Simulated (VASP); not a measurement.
# KHg (P1) in VASP: single point with PBE

Aim: the single point of KHg with PBE.

Program: VASP 6.6.1. These are calculated values, not measurements. Logs are shortened: lines on timing, memory, paths and dates and some standing lists are left out, and cuts for length are marked.

## Step 1: The cell of the first run

The typed cell holds 2 atoms: a = 5.039 Å, b = 5.043 Å, c = 4.876 Å, α = 90.42°, β = 90.44°, γ = 88.98°.

## Step 2: Single point, PBE

Input file INCAR:

```
ALGO = Normal ; EDIFF = 1E-6
ENCUT = 500 ; GGA = PE
GGA_COMPAT = False ; ISIF = 2
ISMEAR = -1 ; LASPH = True
LCHARG = False ; LREAL = False
LWAVE = False ; NBANDS = 18
NELM = 120 ; PREC = Accurate
SIGMA = 0.15
```

Input file KPOINTS:

```
Automatic mesh
0
Gamma
  2 2 2
  0.5 0.5 0.5
```

Input file POSCAR:

```
KHg
1.0
    5.0387170000      0.0449240000     -0.0188840000
    0.0449240000      5.0428690000     -0.0182470000
   -0.0188840000     -0.0182470000      4.8756660000
Hg K
1 1
Direct
    0.2154150000      0.2819540000      0.8570910000
    0.5139380000      0.7169960000      1.2059860000
```

Potentials or basis: VASP PAW PBE potentials, release 64 (Hg, K_sv).

Command:

```bash
$ cat potpaw_PBE.64/Hg/POTCAR potpaw_PBE.64/K_sv/POTCAR > POTCAR
$ mpirun -np 1 vasp_std > vasp.out
```

OUTCAR:

```text
EDIFF = 1E-6
   ENCUT = 500
   GGA = PE
   ISIF = 2
   ISMEAR = -1
   LASPH = True
   LREAL = False
   NELM = 120
   PREC = Accurate

 ion  position               nearest neighbor table
   1  0.215  0.282  0.857-   2 3.16   2 3.63
   2  0.514  0.717  0.206-   1 3.16   1 3.63

  LATTYP: Found a triclinic cell.
 ALAT       =     5.0389526469
 B/A-ratio  =     1.4021219943
 C/A-ratio  =     0.9676091552
 COS(alpha) =     0.0001803022
 COS(beta)  =     0.0076537893
 COS(gamma) =     0.7004734478

  Lattice vectors:

 A1 = (   5.0387170000,   0.0449240000,  -0.0188840000)
 A2 = (   4.9937930000,  -4.9979450000,  -0.0006370000)
 A3 = (   0.0188840000,   0.0182470000,  -4.8756660000)

Analysis of symmetry for initial positions (statically):
=====================================================================
 Subroutine PRICEL returns:
 Original cell was already a primitive cell.

 Routine SETGRP: Setting up the symmetry group for a
 triclinic supercell.

 Subroutine GETGRP returns: Found  1 space group operations
 (whereof  1 operations were pure point group operations)
 out of a pool of  2 trial point group operations.

The static configuration has the point symmetry C_1 .

Analysis of symmetry for dynamics (positions and initial velocities):
=====================================================================
 Subroutine PRICEL returns:
 Original cell was already a primitive cell.

 Routine SETGRP: Setting up the symmetry group for a
 triclinic supercell.

 Subroutine GETGRP returns: Found  1 space group operations
 (whereof  1 operations were pure point group operations)
 out of a pool of  2 trial point group operations.

The dynamic configuration has the point symmetry C_1 .

 Subroutine INISYM returns: Found  1 space group operations
 (whereof  1 operations are pure point group operations),
 and found     1 'primitive' translations

----------------------------------------------------------------------------------------

                                     Primitive cell

  volume of cell :     123.8754

  direct lattice vectors                    reciprocal lattice vectors
[... 56 lines left out ...]
 SYSTEM =  unknown system
   PREC   = accura    normal or accurate (medium, high low for compatibility)
   ISTART =      0    job   : 0-new  1-cont  2-samecut
   ICHARG =      2    charge: 1-file 2-atom 10-const
   ISPIN  =      1    spin polarized calculation?
   LNONCOLLINEAR =      F non collinear calculations
   LSORBIT =      F    spin-orbit coupling
   LASPH  =      T    aspherical Exc in radial PAW
   ENCUT  =  500.0 eV  36.75 Ry    6.06 a.u.   9.19  9.19  8.89*2*pi/ulx,y,z
   NELM   =    120;   NELMIN=  2; NELMDL= -5     # of ELM steps
   EDIFF  = 0.1E-05   stopping-criterion for ELM
   LREAL  =      F    real-space projection
   EDIFFG = 0.1E-04   stopping-criterion for IOM
   NSW    =      0    number of steps for IOM
   IBRION =     -1    ionic relax: 0-MD 1-quasi-New 2-CG
   NFREE  =      0    steps in history (QN), initial steepest desc. (CG)
   ISIF   =      2    stress and relaxation
   ISYM   =      2    0-nonsym 1-usesym 2-fastsym
   POTIM  = 0.5000    time-step for ionic-motion
   TEBEG  =    0.0;   TEEND  =   0.0 temperature during run
   PSTRESS=    0.0 pullay stress
   NELECT =      21.0000    total number of electrons
   NUPDOWN=      -1.0000    fix difference up-down
   EMIN   =  10.00;   EMAX   =-10.00  energy-range for DOS
   EFERMI =   0.00;   METHOD = LEGACY
   ISMEAR =    -1;   SIGMA  =   0.15  broadening in eV -4-tet -1-fermi 0-gaus
   EFERMI_NEDOS =   21; number of points for ismear=-14 and -15
   IALGO  =     38    algorithm
   IMIX   =      4    mixing-type and parameters
     AMIX     =   0.40;   BMIX     =  1.00
     AMIX_MAG =   1.60;   BMIX_MAG =  1.00
  volume/ion in A,a.u.               =      61.94       417.98
  Fermi-wavevector in a.u.,A,eV,Ry     =   0.906052  1.712189 11.169423  0.820929
  Thomas-Fermi vector in A             =   2.029693
   LORBIT       =      0    0 simple, 1 ext, 2 COOP (PROOUT), +10 PAW based schemes
   GGA     = PE    functional components
   LHFCALC =     F    Hartree Fock is set to
   AEXX    =    0.0000 exact exchange contribution
   IVDW    =     0    specifies the selected vdW correction
   LEPSILON=     F    determine dielectric tensor
   LRPA    =     F    only Hartree local field effects (RPA)
 non-spin polarized calculation
  energy-cutoff  :      500.00
  volume of cell :      123.88
 maximum number of plane-waves:      3147
 NGX is ok and might be reduce to    40
   NGX = 19   NGY = 19   NGZ = 17

 number of electron      21.0000000 magnetization

 Free energy of the ion-electron system (eV)
  ---------------------------------------------------
  ext. energy  EPLUGINS =         0.00000000
  ---------------------------------------------------
  free energy    TOTEN  =        -0.83530842 eV

  energy without entropy =       -0.61308940  energy(sigma->0) =       -0.72419891

 E-fermi :   0.2184     XC(G=0):  -6.1264

 val. band max:        0.2084788949   @ k =  -0.2500  -0.2500   0.2500
 cond. band min:       0.3133546084   @ k =   0.2500   0.2500   0.2500
 fundamental gap:      0.1048757135
 Fermi energy:         0.2184240216

 k-point     1 :       0.2500    0.2500    0.2500
  band No.  band energies     occupation
      1     -32.1458      2.00000
      2     -15.6593      2.00000
      3     -15.6306      2.00000
      4     -15.6265      2.00000
      5      -7.3685      2.00000
      6      -7.3421      2.00000
[... 61 lines left out ...]
      5      -7.3666      2.00000
      6      -7.3431      2.00000
[... 10 lines left out ...]
     17       5.3688      0.00000
     18       5.5789      0.00000

------------------------ aborting loop because EDIFF is reached ----------------------------------------

  FORCE on cell =-STRESS in cart. coord.  units (eV):
  Direction    XX          YY          ZZ          XY          YZ          ZX
  --------------------------------------------------------------------------------------
  -------------------------------------------------------------------------------------
  Total        0.1179516      0.7794956      0.2391838      0.4920738      0.4519420      0.4483485
  in kB        1.5255605     10.0818265      3.0935511      6.3643760      5.8453202      5.7988424
  external PRESSURE =       4.9003127 kB  Pullay stress =       0.0000000 kB

 VOLUME and BASIS-vectors are now :
 -----------------------------------------------------------------------------
  energy-cutoff  :      500.00
  volume of cell :      123.88
      direct lattice vectors                 reciprocal lattice vectors
     5.038717000  0.044924000 -0.018884000     0.198481816 -0.001765402  0.000762135
     0.044924000  5.042869000 -0.018247000    -0.001765402  0.198318205  0.000735361
    -0.018884000 -0.018247000  4.875666000     0.000762135  0.000735361  0.205105889

 POSITION                                       TOTAL-FORCE (eV/Angst)
 -----------------------------------------------------------------------------------
      1.08190      1.41590      4.16968        -0.211240     -0.232061     -0.229702
      2.61791      3.63505      0.98153         0.211240      0.232061      0.229702
 -----------------------------------------------------------------------------------
    total drift:                               -0.000686      0.000003     -0.000502

  FREE ENERGIE OF THE ION-ELECTRON SYSTEM (eV)
  ---------------------------------------------------
  free  energy   TOTEN  =        -0.8353084242 eV

  energy  without entropy=       -0.6130893973  energy(sigma->0) =       -0.72419891
```

stdout:

```text
POSCAR found type information on POSCAR HgK
 POSCAR found :  2 types and       2 ions
 scaLAPACK will be used
 LDA part: xc-table for (Slater+PW92), standard interpolation
 POSCAR, INCAR and KPOINTS ok, starting setup
 FFT: planning ... GRIDC
 FFT: planning ... GRID_SOFT
 FFT: planning ... GRID
 WAVECAR not read
 entering main loop
```

It took 9.1 s on 1 thread of Intel Xeon Platinum 8488C (Sapphire Rapids), shared host; peak memory 0.23 GiB.

Results:

```
Free energy   : -0.8353 eV
Pressure      : 0.5 GPa
Largest force : 0.389 eV/Å
```

Forces in eV/Å, atoms in the order of the input:
```
Hg  -0.211 -0.232 -0.230
K    0.211  0.232  0.230
```

Stress tensor (GPa, compression positive):
```
0.15 0.64 0.58
0.64 1.01 0.58
0.58 0.58 0.31
```

Levels at points of the mesh, in eV from the Fermi level:
| k point | band 9 | band 10 | band 11 | band 12 | band 13 | band 14 |
| --- | --- | --- | --- | --- | --- | --- |
| (0.25, 0.25, 0.25) | -7.50 | -4.76 | 0.09 | 0.72 | 0.77 | 3.34 |

Caveat: the k points lie up to 0.64 Å⁻¹ apart; spin-orbit coupling is left out, which moves the levels of the heavy elements.
